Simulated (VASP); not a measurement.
Output of a VASP run:

### OSZICAR
```
       N       E                     dE             d eps       ncg     rms          rms(c)
DAV:   1     0.100916901475E+03    0.10092E+03   -0.10079E+04   568   0.124E+03
DAV:   2    -0.241184608086E+01   -0.10333E+03   -0.10028E+03   662   0.257E+02
DAV:   3    -0.606428865208E+01   -0.36524E+01   -0.36481E+01   644   0.440E+01
DAV:   4    -0.608081227936E+01   -0.16524E-01   -0.16523E-01   680   0.362E+00
DAV:   5    -0.608095615262E+01   -0.14387E-03   -0.14387E-03   626   0.330E-01    0.461E+00
DAV:   6    -0.594211210475E+01    0.13884E+00   -0.25643E-01   602   0.338E+00    0.276E+00
DAV:   7    -0.592958385688E+01    0.12528E-01   -0.88230E-02   608   0.173E+00    0.110E+00
DAV:   8    -0.592915745560E+01    0.42640E-03   -0.10604E-02   596   0.826E-01    0.126E-01
DAV:   9    -0.592904833852E+01    0.10912E-03   -0.60280E-04   632   0.204E-01    0.453E-02
DAV:  10    -0.592907871085E+01   -0.30372E-04   -0.12762E-04   608   0.734E-02    0.167E-02
DAV:  11    -0.592907234908E+01    0.63618E-05   -0.39970E-05   572   0.502E-02    0.515E-03
DAV:  12    -0.592907252119E+01   -0.17211E-06   -0.27433E-06   576   0.132E-02
   1 F= -.42892661E+01 E0= -.42892661E+01  d E =-.428927E+01
```

### OUTCAR
```
------------------------ aborting loop because EDIFF is reached ----------------------------------------
  FORCE on cell =-STRESS in cart. coord.  units (eV):
  Direction    XX          YY          ZZ          XY          YZ          ZX
  --------------------------------------------------------------------------------------
  Total        1.6416751      1.6416751      1.6416751     -0.0000000      0.0000000      0.0000000
  in kB       50.0569768     50.0569768     50.0569768     -0.0000000      0.0000000      0.0000000
  external PRESSURE =       0.0569768 kB  Pullay stress =      50.0000000 kB
  volume of cell :       52.55
      direct lattice vectors                 reciprocal lattice vectors
     3.745510811  0.000000000  0.000000000     0.266986280  0.000000000  0.000000000
     0.000000000  3.745510811  0.000000000     0.000000000  0.266986280  0.000000000
     0.000000000  0.000000000  3.745510811     0.000000000  0.000000000  0.266986280
  FREE ENERGIE OF THE ION-ELECTRON SYSTEM (eV)
  ---------------------------------------------------
  free  energy   TOTEN  =        -5.9290725212 eV

  energy  without entropy=       -5.9290725212  energy(sigma->0) =       -5.92907252
  enthalpy is  TOTEN    =        -4.2892660844 eV   P V=        1.6398064368

 reached required accuracy - stopping structural energy minimisation
```
(Selected blocks of OUTCAR.)

**POSCAR**
```
TlBr
1
    3.7455108111    -0.0000000000    -0.0000000000
   -0.0000000000     3.7455108111    -0.0000000000
    0.0000000000    -0.0000000000     3.7455108111
Tl Br
1 1
Direct
  0.0000000000   0.0000000000   0.0000000000
  0.5000000000   0.5000000000   0.5000000000
```

Q: Reconstruct the remaining input files.

A: One answer among several that fit: the input of the run itself, PBEsol GGA, plane waves, VASP's PBE PAW potentials (set 64).

**INCAR**
```
SYSTEM = TlBr
PREC = Accurate
ENCUT = 500
EDIFF = 1E-6
NELM = 100
ALGO = Normal
LREAL = .FALSE.
LASPH = .TRUE.
ISMEAR = 0
SIGMA = 0.05
GGA = PS
LMAXMIX = 4
LWAVE = .FALSE.
LCHARG = .FALSE.
IBRION = 2
ISIF = 3
NSW = 40
EDIFFG = -0.02
PSTRESS = 50
```

### KPOINTS
```
Automatic mesh
0
Gamma
7 7 7
0 0 0
```

POTCAR, in this order: Tl_d Br (PBE.64 set). Program: vasp_std.

The compound is TlBr in the CsCl type structure. It was relaxed first under an external pressure of 5 GPa.
